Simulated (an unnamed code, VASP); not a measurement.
# SbP in two plane-wave programs

Aim: how closely do two programs agree when they are given the same cell, functional and k mesh? The cell is invented: As first built, before any earlier steps moved the atoms: it takes the SbAs structure with some of its atoms replaced by other elements, volume scaled by an estimate. It may not be a known or stable phase. The cell comes out of the VASP series on this material, whose earlier steps may have relaxed, scaled or displaced it; both programs get it as it stands.

Method: plane waves, with VASP 6.6.1 beside it; single point at BLYP with D3(BJ), band structure at BLYP with D3(BJ) and electric field gradients at BLYP with D3(BJ), in the unnamed code.

### 1. Set-up

It takes space group R-3m (No. 166, trigonal). Conventional cell: a = 3.963 Å, b = 3.963 Å, c = 9.685 Å, α = 90.00°, β = 90.00°, γ = 120.00°. Nearest to Sb lie 6 P at 2.80 Å. P has 6 Sb at 2.80 Å nearest. As first built, before any earlier steps moved the atoms: sites of the SbAs structure (space group 166) filled with other elements, volume scaled by an estimate. Farther neighbours are not listed.

Coordinates:

```
Sb P
1.0
     1.98155    1.14405    3.22847
    -1.98155    1.14405    3.22847
     0.00000   -2.28810    3.22847
Sb P
1 1
Direct
  0.50000 0.50000 0.50000
  0.00000 0.00000 0.00000
```

### 2. VASP: single point, BLYP with D3(BJ)

A single point gives forces, pressure and levels at one fixed geometry, so differences don't come from the geometry; what else differs is listed under the comparison.

Lines of VASP's logs that name or quote its potential files are left out.

File INCAR:

```
SYSTEM = SbP
PREC = Accurate
ENCUT = 400
EDIFF = 1E-06
NELM = 100
ISMEAR = 0
SIGMA = 0.05
LREAL = .FALSE.
ALGO = Normal
GGA = B5
ALDAX = 1
AGGAX = 1
AGGAC = 1
ALDAC = 0
IVDW = 12
VDW_S6 = 1
VDW_S8 = 2.6996
VDW_A1 = 0.4298
VDW_A2 = 4.2359
LORBIT = 11
LWAVE = .FALSE.
LCHARG = .TRUE.
ISIF = 2
LELF = .TRUE.
LVHAR = .TRUE.
```

File POSCAR:

```
SbP
1.0
    1.9815524915      1.1440496846      3.2284667038
   -1.9815524915      1.1440496846      3.2284667038
    0.0000000000     -2.2880993691      3.2284667038
Sb P
1 1
Direct
    0.5000000000      0.5000000000      0.5000000000
    0.0000000000      0.0000000000      0.0000000000
```

File KPOINTS:

```
Automatic mesh
0
Gamma
6 6 6
0 0 0
```

PAW data sets: Sb and P (PBE family, release 64).

On the command line:

```
$ mpirun -np 1 vasp_std
```

Numbers of over 12 decimals in the logs are rounded to 6 here.

What it wrote:

```text
[banner, memory and clock lines left out]
running    1 mpi-ranks, on    1 nodes
 distrk:  each k-point on    1 cores,    1 groups
 distr:  one band on    1 cores,    1 groups

 POSCAR found type information on POSCAR SbP
 POSCAR found :  2 types and       2 ions
|                                                                             |
|               ----> ADVICE to this user running VASP <----                  |
|                                                                             |
|     You enforced a specific xc type in the INCAR file but a different       |
|     [... a line on the potential file left out ...]
|     I HOPE YOU KNOW WHAT YOU ARE DOING!                                     |
|                                                                             |

 LDA part: xc-table for (Slater(with rela. corr.)+VWN5), standard interpolation
 POSCAR, INCAR and KPOINTS ok, starting setup
 FFT: planning ... GRIDC
 FFT: planning ... GRID_SOFT
 FFT: planning ... GRID
 WAVECAR not read
 entering main loop
       N       E                     dE             d eps       ncg     rms          rms(c)
DAV:   1     0.263899626414E+02    0.26390E+02   -0.34206E+03   576   0.715E+02
DAV:   2    -0.654820955452E+01   -0.32938E+02   -0.32593E+02   854   0.114E+02
DAV:   3    -0.779015234717E+01   -0.12419E+01   -0.12394E+01   745   0.248E+01
DAV:   4    -0.779860264769E+01   -0.84503E-02   -0.84449E-02   747   0.234E+00
DAV:   5    -0.779865300318E+01   -0.50355E-04   -0.50351E-04   711   0.160E-01    0.391E+00
DAV:   6    -0.753756792797E+01    0.26109E+00   -0.11739E+00   594   0.488E+00    0.237E+00
DAV:   7    -0.754680894855E+01   -0.92410E-02   -0.10685E-01   619   0.207E+00    0.113E+00
DAV:   8    -0.754902066745E+01   -0.22117E-02   -0.12364E-02   621   0.650E-01    0.355E-01
DAV:   9    -0.754926295799E+01   -0.24229E-03   -0.35585E-03   634   0.386E-01    0.786E-02
DAV:  10    -0.754926557707E+01   -0.26191E-05   -0.17354E-04   672   0.106E-01    0.354E-02
DAV:  11    -0.754928348083E+01   -0.17904E-04   -0.41511E-05   605   0.555E-02    0.965E-03
DAV:  12    -0.754928304426E+01    0.43657E-06   -0.29890E-06   497   0.108E-02
   1 F= -.96940436E+01 E0= -.96929213E+01  d E =-.224465E-02
```

From OUTCAR (step 2):

```text
ion  position               nearest neighbor table
   1  0.500  0.500  0.500-   2 2.80   2 2.80   2 2.80   2 2.80   2 2.80   2 2.80
   2  0.000  0.000  0.000-   1 2.80   1 2.80   1 2.80   1 2.80   1 2.80   1 2.80

  LATTYP: Found a trigonal (rhomboedric) cell.
 ALAT       =     3.9570692709
 COS(alpha) =     0.4984735382

 Subroutine GETGRP returns: Found 12 space group operations
 (whereof 12 operations were pure point group operations)

The static configuration has the point symmetry D_3d.

 Found     32 irreducible k-points:

   k-points           NKPTS =     32   k-points in BZ     NKDIM =     32   number of bands    NBANDS=      9

   dimension x,y,z NGX =    28 NGY =   28 NGZ =   28
   dimension x,y,z NGXF=    56 NGYF=   56 NGZF=   56

   ENCUT  =  400.0 eV  29.40 Ry    5.42 a.u.   6.45  6.45  6.45*2*pi/ulx,y,z

   NELECT =      10.0000    total number of electrons

 k-points in reciprocal lattice and weights: Automatic mesh
   0.00000000  0.00000000  0.00000000       0.005
   0.16666667 -0.00000000  0.00000000       0.028
   0.33333333 -0.00000000  0.00000000       0.028
   0.50000000 -0.00000000  0.00000000       0.014
   0.16666667  0.16666667  0.00000000       0.028
   0.33333333  0.16666667  0.00000000       0.056
   0.50000000  0.16666667  0.00000000       0.056
  -0.33333333  0.16666667 -0.00000000       0.056
  -0.16666667  0.16666667  0.00000000       0.028
[...]
-0.33333333  0.50000000  0.33333333       0.028
   0.50000000  0.50000000  0.50000000       0.005

 average (electrostatic) potential at core
       1 -85.0146       2 -80.4639

 E-fermi :   8.9928

 k-point     1 :       0.0000    0.0000    0.0000
  band No.  band energies     occupation
      1      -5.3313      2.00000
      2       4.5923      2.00000
      3       6.5764      2.00000
      4       6.5764      2.00000
      5       6.6048      2.00000
      6      12.6155      0.00000
      7      12.6266      0.00000
      8      12.6266      0.00000
      9      13.8558      0.00000

 k-point     2 :       0.1667   -0.0000    0.0000
  band No.  band energies     occupation
      1      -4.9681      2.00000
      2       2.7880      2.00000
      3       6.6358      2.00000
      4       6.6586      2.00000
      5       7.6890      2.00000
      6      11.1348      0.00000
      7      11.1376      0.00000
      8      11.5776      0.00000
      9      14.1722      0.00000

 k-point     3 :       0.3333   -0.0000    0.0000
  band No.  band energies     occupation
      1      -3.8953      2.00000
      2       0.2100      2.00000
      3       6.9174      2.00000
      4       6.9341      2.00000
      5       8.4757      2.00000
      6       9.2994      0.00000
      7       9.3040      0.00000
      8      10.2508      0.00000
      9      15.6873      0.00000

 Edisp (eV)   -2.14476

  Total      -0.00798    -0.00798    -0.01000     0.00000    -0.00000     0.00000
  in kB      -0.29125    -0.29125    -0.36481     0.00000    -0.00000     0.00000
  external pressure =       -0.32 kB  Pullay stress =        0.00 kB

  energy-cutoff  :      400.00
  volume of cell :       43.91
      direct lattice vectors                 reciprocal lattice vectors
     1.981552492  1.144049685  3.228466704     0.252327406  0.145681319  0.103248187
    -1.981552492  1.144049685  3.228466704    -0.252327406  0.145681319  0.103248187
     0.000000000 -2.288099369  3.228466704     0.000000000 -0.291362637  0.103248187

 POSITION                                       TOTAL-FORCE (eV/Angst)
 -----------------------------------------------------------------------------------
      0.00000      0.00000      4.84270        -0.000000      0.000000      0.000000
      0.00000      0.00000      0.00000         0.000000     -0.000000     -0.000000
 -----------------------------------------------------------------------------------
    total drift:                                0.000000      0.000000      0.000000

  FREE ENERGIE OF THE ION-ELECTRON SYSTEM (eV)
  ---------------------------------------------------
  free  energy   TOTEN  =        -9.6940436251 eV

  energy  without entropy=       -9.6917989725  energy(sigma->0) =       -9.69292130

 total charge
# of ion       s       p       d       tot
------------------------------------------
    1        1.262   1.052   0.061   2.375
    2        1.105   1.366   0.000   2.471
--------------------------------------------------
tot          2.367   2.418   0.061   4.846

[... 3 further parts left out ...]
```

The run ends at a pressure of -0.03 GPa.

### 3. The unnamed code: single point, BLYP with D3(BJ)

The unnamed code runs on its PAW soft_1 files.

The same cell, functional (in two slightly different forms), mesh and smearing now go to the unnamed code, which takes its cutoff from its data sets.

File input.yaml:

```yaml
crystal:
  lattice:
    - [1.9815524915, 1.1440496846, 3.2284667038]
    - [-1.9815524915, 1.1440496846, 3.2284667038]
    - [0.0, -2.2880993691, 3.2284667038]
  atoms:
    - { symbol: Sb, position: [0.5, 0.5, 0.5] }
    - { symbol: P, position: [0.0, 0.0, 0.0] }
hamiltonian:
  xc: blyp
  pseudopotentials: { kind: paw, paw: { folder: soft_1 } }
  dispersion: d3bj
kpoints:
  mp_grid: { grid: [6, 6, 6] }
scf:
  occupations: { method: gaussian, width: 0.05 }
  n_extra_bands: 4
output:
  forces: true
  stress: true
  eigenvalues: true
```

On the command line:

```
$ dft run input.yaml --threads 2 --pin off --max-ram 4608MiB --backend cpu --events-out ev --progress --plain --runs-dir out
```

What it wrote:

```text
scf.n_extra_bands = 4 over 10 filled bands (N_el = 20.0): the run solves 14 bands
Engine: dft, aarch64-unknown-linux-gnu
Pseudopotentials: kind: paw
Pseudopotential: Sb, paw, valence charge 15, recommended cutoff 420 eV (normal), soft_1/Sb.paw
Pseudopotential: P, paw, valence charge 5, recommended cutoff 420 eV (normal), soft_1/P.paw
Functional definition: BLYP
  parameter beta = 0.0042
  parameter a = 0.04918
  parameter b = 0.132
  parameter c = 0.2533
  parameter d = 0.349
  exchange = b88_x(beta = beta)
  correlation = lyp_c(a = a, b = b, c = c, d = d)
Crystal: 2 atoms, lattice volume = 43.913 Å³
Basis set: ecut = 420 eV, 869 PW (Γ), exchange–correlation on 54×54×54 points (8 copies of the dense FFT grid, shifted against one another)
Bands: 14, of which v1, the nominal top of the filled ones, is band 10 counted from 1 (9 counted from 0)
Symmetry: 12 space group operations
Space group: R-3m (ITA 166), of the structure as read, at distance tolerance 3.5e-5 Å
k-points: 32 of 216
Non-local potential: Sb, projectors of the file, l = 0: 2, l = 1: 2, l = 2: 2, l = 3: 1
Non-local potential: P, projectors of the file, l = 0: 2, l = 1: 2, l = 2: 1
PAW form: soft (Blöchl's): semilocal exchange-correlation on the pseudo side does not see the compensation charge
PAW frozen core: Sb, regenerated for the run's functional, and the local potential with it (the file was generated under x = pbe(κ = 0.804, μ = 0.219515), c = pbe(β = 0.066725))
PAW frozen core: P, regenerated for the run's functional, and the local potential with it (the file was generated under x = pbe(κ = 0.804, μ = 0.219515), c = pbe(β = 0.066725))
PAW one-centre angular grid: Sb, 590 points (default); XC on 64 Gauss nodes
PAW one-centre angular grid: P, 110 points (default); XC on 64 Gauss nodes
Initial density: superposition of atomic densities (chi_scale 0.1, normalization cell, long waves kept (reshape's long-wave potential 0.00 eV rms))
Initial wavefunctions: pseudopotential atomic-orbital guess
Functional: x = b88, c = lyp
SCF iter   1: F=—  HF=-7262.791083 eV  |F-HF|=—  |Δ(HF+E_count)|=         —  Δρ=3.03e-2  dr2=7.89e-1  ethr=3.10e-3  ⟨swp⟩=6.5  Hψ=2968  notcnv=0
preconditioner: auto → Kerker (q_TF=auto, 2.393 Å⁻¹)  [metal: Δε(μ)=0.038 eV  Ē_g=9.668 eV  σ=0.050 eV  W_gap=0.38  n_scr=14 (ndim 8)  ℏωp=17.7 eV  f_vac=0.000  D(μ)=1.42/eV (n_scr^D=14)]
SCF iter   2: F=—  HF=-7262.630159 eV  |F-HF|=—  |Δ(HF+E_count)|=   1.61e-1  Δρ=1.56e-2  dr2=1.85e-1  ethr=3.10e-3  ⟨swp⟩=2.0  Hψ=823  notcnv=0
preconditioner: auto → none  [insulator: Δε(μ)=0.165 eV  Ē_g=9.633 eV  σ=0.050 eV  W_gap=0.61  n_scr=14 (ndim 8)  ℏωp=17.7 eV  f_vac=0.000  D(μ)=1.13/eV (n_scr^D=8)  ε∞_Penn≈4.4]
SCF iter   3: F=—  HF=-7262.604495 eV  |F-HF|=—  |Δ(HF+E_count)|=   2.57e-2  Δρ=2.54e-3  dr2=2.26e-3  ethr=9.26e-4  ⟨swp⟩=2.2  Hψ=674  notcnv=0
SCF iter   4: F=—  HF=-7262.605806 eV  |F-HF|=—  |Δ(HF+E_count)|=   1.31e-3  Δρ=2.01e-4  dr2=3.61e-5  ethr=1.13e-5  ⟨swp⟩=2.0  Hψ=735  notcnv=0
SCF iter   5: F=—  HF=-7262.605799 eV  |F-HF|=—  |Δ(HF+E_count)|=   7.06e-6  Δρ=3.59e-5  dr2=4.56e-7  ethr=1.81e-7  ⟨swp⟩=2.8  Hψ=828  notcnv=0
SCF iter   6: F=-7262.605798 eV  HF=-7262.605798 eV  |F-HF|=1.12e-8  |Δ(HF+E_count)|=   1.28e-7  Δρ=1.01e-5  dr2=5.46e-8  ethr=5.00e-10  ⟨swp⟩=8.1  Hψ=2565  notcnv=0
SCF 1 converged in 6 iterations: F = -7262.605798 eV  dr2 = 5.46e-8
  greatest PAW one-centre occupation: 0.997 electrons in one spin orbital (limit 2), on the Sb atom at site 0 (counted from 0), in its partial waves of l = 2
SCF converged after 6 iterations
Free energy (F): -7262.605798 eV
Harris-Foulkes:  -7262.605798 eV  (|F-HF|=1.12e-8)
Internal energy: -7262.603554 eV  (E = F + TS)
E sigma→0 (E₀):  -7262.604676 eV
Entropy (-TS):   -0.002245 eV (-1.122 meV/atom)
Fermi energy:    11.488639 eV
--- Per-component energies (eV) ---
  E_band       = -130.060472
  E_kinetic    = 232.399960
  E_local      = -1597.823246  (includes V_loc(G=0)·N_el)
  E_nonlocal   = 420.778140
  E_hartree    = 661.368215
  E_xc         = -169.465933
  E_vxc        = -148.161581  (∫ρ·V_xc dr)
  E_paw        = -5123.955309  (= ΣΔE_a)
  E_vpaw       = -359.998498  (= ΣTr[D̂ρ^β])
  E_aug_tail   = 0.000122  (compensation charges beyond the density's cutoff)
  E_ewald      = -1683.705599
  E_disp       = -2.144985  (pairwise vdW)
  E_core_change = -0.054918  (= ΣΔE_core)
  E_smearing   = -0.002245  (= −TS)
  E_closure    = 0.000000  (closes the sum)
  Σ components = -7262.605798   (vs F -7262.605798, Δ=0.00e0)
--- Forces (eV/Å), atoms counted from 1 ---
  atom   1  Sb     0.00000000    -0.00000000     0.00000000
  atom   2  P      0.00000000     0.00000000    -0.00000000
  max |Σ_I F_I| component: 5.26e-30 eV/Å
--- Stress (GPa, compression-positive) ---
       -0.230603      -0.000000       0.000000
       -0.000000      -0.230603       0.000000
        0.000000       0.000000      -0.227084
  P = ⅓ Tr σ = -0.2294 GPa (-2.294 kbar)
--- Band table (eV; the first three rows and the last of 32) ---
  k-point 0: bands = [... 6 lower, 7.0422, 9.0914, 9.0914, 9.1198, 15.1097, 15.1208, 15.1208, 16.3999]
  k-point 1: bands = [... 6 lower, 5.2638, 9.1514, 9.1741, 10.1809, 13.6355, 13.6382, 14.0727, 16.7120]
  k-point 2: bands = [... 6 lower, 2.6972, 9.4343, 9.4510, 10.9674, 11.8025, 11.8071, 12.7404, 18.2366]
  k-point 31: bands = [... 6 lower, 0.6719, 9.8380, 9.8380, 10.8091, 10.8091, 11.2632, 12.0507, 20.6330]
```

Wall time 1.4 s (2 threads of Arm Neoverse N1, shared host); peak memory 0.27 GiB; 2.4 s of CPU time.

In the SCF lines HF is the Harris–Foulkes energy and dr2 the Hartree energy of the density residual, in eV; the loop may stop once dr2 is under the threshold and the program's other checks hold. Hψ counts applications of the Hamiltonian.

The run ends at a pressure of -0.23 GPa.

### 4. Comparison

Known differences besides the PAW data sets themselves: the data sets hold 20 valence electrons in the unnamed code (PAW soft_1 files) and 10 in VASP; the cutoff is 420 eV in the unnamed code and 400 eV in VASP; the unnamed code makes its cores anew for this functional, VASP keeps those of its PBE data sets; VASP leaves aspherical gradient terms in its spheres out (LASPH is not set), the unnamed code keeps them; VASP's log shows a relativistic correction to its local exchange, the unnamed code's none. Total energies have different zeros and are not compared.

Compared:

| quantity | unnamed code | VASP | difference |
| --- | --- | --- | --- |
| pressure (GPa) | -0.23 | -0.03 | -0.20 |

### 5. The unnamed code: band structure, BLYP with D3(BJ)

The same path points are solved in both programs, so levels can be compared one by one.

The cell comes out of the VASP series on this material, whose earlier steps may have relaxed, scaled or displaced it; both programs get it as it stands.

input.yaml, the sections that differ from step 3:

```yaml
kpoints:
  mp_grid: { grid: [6, 6, 6] }
  band_path:
    path:
      - [0.0, 0.0, 0.0]
      - [0.13333, 0.0, 0.0]
      - [0.3, 0.0, 0.0]
      - [0.46667, 0.0, 0.0]
      - [0.5, 0.05008, -0.05008]
      - [0.5, 0.13354, -0.13354]
      - [0.5, 0.217, -0.217]
      - [0.71634, 0.5, 0.28366]
      - [0.63313, 0.5, 0.36687]
      - [0.54992, 0.5, 0.45008]
      - [0.46667, 0.46667, 0.46667]
      - [0.3, 0.3, 0.3]
      - [0.13333, 0.13333, 0.13333]
      - [0.0, 0.0, 0.0]
      - [0.12506, 0.0, -0.12506]
      - [0.22511, 0.0, -0.22511]
      - [0.35018, 0.0, -0.35018]
      - [0.59985, 0.40015, 0.0]
      - [0.55824, 0.44176, 0.0]
      - [0.51664, 0.48336, 0.0]
      - [0.51664, 0.51664, 0.03338]
      - [0.55824, 0.55824, 0.11685]
      - [0.59985, 0.59985, 0.20031]
      - [0.61649, 0.61649, 0.26702]
      - [0.57489, 0.57489, 0.35023]
      - [0.53328, 0.53328, 0.43344]
      - [0.5, 0.0, 0.0]
      - [0.58321, 0.12506, 0.12506]
      - [0.66641, 0.25013, 0.25013]
      - [0.74962, 0.37519, 0.37519]
    npoints: 1
scf:
  occupations: { method: gaussian, width: 0.05 }
  n_extra_bands: 7
# crystal, hamiltonian, output: as in step 3
```

What it wrote:

```text
[...]
Crystal: 2 atoms, lattice volume = 43.913 Å³
Basis set: ecut = 420 eV, 869 PW (Γ), exchange–correlation on 54×54×54 points (8 copies of the dense FFT grid, shifted against one another)
Bands: 17, of which v1, the nominal top of the filled ones, is band 10 counted from 1 (9 counted from 0)
Symmetry: 12 space group operations
[...]
k-points: 32 of 216
[...]
k-point 0: bands = [... 6 lower, 7.0422, 9.0914, 9.0914, 9.1198, 15.1097, 15.1208, 15.1208, 16.3999, ... 3 higher]
  k-point 1: bands = [... 6 lower, 5.2638, 9.1514, 9.1742, 10.1809, 13.6355, 13.6382, 14.0727, 16.7120, ... 3 higher]
  k-point 2: bands = [... 6 lower, 2.6972, 9.4343, 9.4510, 10.9674, 11.8025, 11.8071, 12.7404, 18.2366, ... 3 higher]
  k-point 31: bands = [... 6 lower, 0.6719, 9.8380, 9.8380, 10.8091, 10.8091, 11.2632, 12.0507, 20.6329, ... 3 higher]
[key lines of the parts left out:]
SCF converged after 6 iterations
Free energy (F): -7262.605798 eV
Fermi energy:    11.488636 eV
P = ⅓ Tr σ = -0.2294 GPa (-2.294 kbar)
```

Elapsed: 2.3 s, on 2 threads; peak memory 0.27 GiB; 4 s of CPU time.

[end of part 1 of 2]

[Lines on the potential files, build, host, timing and source positions are cut from VASP's logs without a mark.]

[Logs are printed without paths, hosts, clocks, repeated set-up lines and the standing remarks that a program may print on its own settings, such as how far it seeks lower states.]

[Hosts, paths, dates, database ids (printed as entryN), source tags and the programs' standing remarks are cut or masked in the printed files.]
